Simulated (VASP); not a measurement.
Given:

```yaml
crystal:
  lattice:
    - [3.45911, 0.00000, 0.00000]
    - [0.00000, 3.45911, 0.00000]
    - [0.00000, 0.00000, 3.45911]
  atoms:
    - { symbol: Si, position: [0.00000, 0.00000, 0.00000] }
    - { symbol: Ni, position: [0.00000, 0.50000, 0.50000] }
    - { symbol: Ni, position: [0.50000, 0.00000, 0.50000] }
    - { symbol: Ni, position: [0.50000, 0.50000, 0.00000] }
```

Computed with PBEsol GGA, VASP's PBE PAW potentials (set 64) (plane waves; VASP). Settings: 480 eV cut-off, 12×12×12 Γ-centred mesh, first-order Methfessel-Paxton smearing of 0.10 eV, potentials Si Ni.

Each row applies one change to this cell, which was relaxed at other settings and keeps the small stress of the first row; at a fixed cut-off the stress holds a Pulay part, so it need not integrate to ΔE exactly. Stress is in GPa, positive when the cell is compressed.

```json
[
 {"change": "none", "ΔE (meV/atom)": "0.0", "σxx": "0.49", "σyy": "0.49", "σzz": "0.49", "largest shear component, with its sign (GPa)": "0.00", "largest force (eV/Å)": "0.000"},
 {"change": "isotropic strain of +0.5 %", "ΔE (meV/atom)": "1.2", "σxx": "-2.98", "σyy": "-2.98", "σzz": "-2.98", "largest shear component, with its sign (GPa)": "0.00", "largest force (eV/Å)": "0.000"},
 {"change": "isotropic strain of -0.5 %", "ΔE (meV/atom)": "2.3", "σxx": "4.24", "σyy": "4.24", "σzz": "4.24", "largest shear component, with its sign (GPa)": "0.00", "largest force (eV/Å)": "0.000"},
 {"change": "isotropic strain of +1.0 %", "ΔE (meV/atom)": "5.7", "σxx": "-6.21", "σyy": "-6.21", "σzz": "-6.21", "largest shear component, with its sign (GPa)": "0.00", "largest force (eV/Å)": "0.000"},
 {"change": "isotropic strain of -1.0 %", "ΔE (meV/atom)": "?", "σxx": "?", "σyy": "?", "σzz": "?", "largest shear component, with its sign (GPa)": "?", "largest force (eV/Å)": "?"},
 {"change": "isotropic strain of +1.5 %", "ΔE (meV/atom)": "13.4", "σxx": "-9.18", "σyy": "-9.18", "σzz": "-9.18", "largest shear component, with its sign (GPa)": "0.00", "largest force (eV/Å)": "0.000"},
 {"change": "isotropic strain of -1.5 %", "ΔE (meV/atom)": "18.1", "σxx": "12.64", "σyy": "12.64", "σzz": "12.64", "largest shear component, with its sign (GPa)": "0.00", "largest force (eV/Å)": "0.000"},
 {"change": "isotropic strain of +2.0 %", "ΔE (meV/atom)": "?", "σxx": "?", "σyy": "?", "σzz": "?", "largest shear component, with its sign (GPa)": "?", "largest force (eV/Å)": "?"},
 {"change": "isotropic strain of -2.0 %", "ΔE (meV/atom)": "32.1", "σxx": "17.32", "σyy": "17.32", "σzz": "17.32", "largest shear component, with its sign (GPa)": "0.00", "largest force (eV/Å)": "0.000"},
 {"change": "isotropic strain of +2.5 %", "ΔE (meV/atom)": "37.3", "σxx": "-14.49", "σyy": "-14.49", "σzz": "-14.49", "largest shear component, with its sign (GPa)": "0.00", "largest force (eV/Å)": "0.000"},
 {"change": "isotropic strain of -2.5 %", "ΔE (meV/atom)": "50.5", "σxx": "22.35", "σyy": "22.35", "σzz": "22.35", "largest shear component, with its sign (GPa)": "0.00", "largest force (eV/Å)": "0.000"},
 {"change": "isotropic strain of +3.0 %", "ΔE (meV/atom)": "53.3", "σxx": "-16.82", "σyy": "-16.82", "σzz": "-16.82", "largest shear component, with its sign (GPa)": "0.00", "largest force (eV/Å)": "0.000"},
 {"change": "isotropic strain of -3.0 %", "ΔE (meV/atom)": "73.4", "σxx": "27.77", "σyy": "27.77", "σzz": "27.77", "largest shear component, with its sign (GPa)": "0.00", "largest force (eV/Å)": "0.000"}
]
```

### Question
Complete the blanks.

### Answer

- isotropic strain of -1.0 %, ΔE (meV/atom): 8.2
- isotropic strain of -1.0 %, σxx: 8.29
- isotropic strain of -1.0 %, σyy: 8.29
- isotropic strain of -1.0 %, σzz: 8.29
- isotropic strain of -1.0 %, largest shear component, with its sign (GPa): 0.00
- isotropic strain of -1.0 %, largest force (eV/Å): 0.000
- isotropic strain of +2.0 %, ΔE (meV/atom): 24.0
- isotropic strain of +2.0 %, σxx: -11.93
- isotropic strain of +2.0 %, σyy: -11.93
- isotropic strain of +2.0 %, σzz: -11.93
- isotropic strain of +2.0 %, largest shear component, with its sign (GPa): 0.00
- isotropic strain of +2.0 %, largest force (eV/Å): 0.000

Failed runs are left out, and for metals the shear rows, which the mesh's noise covers.

The compound is Ni3Si in the L1_2 structure. The run is not spin-polarised, so no magnetic state was tried.
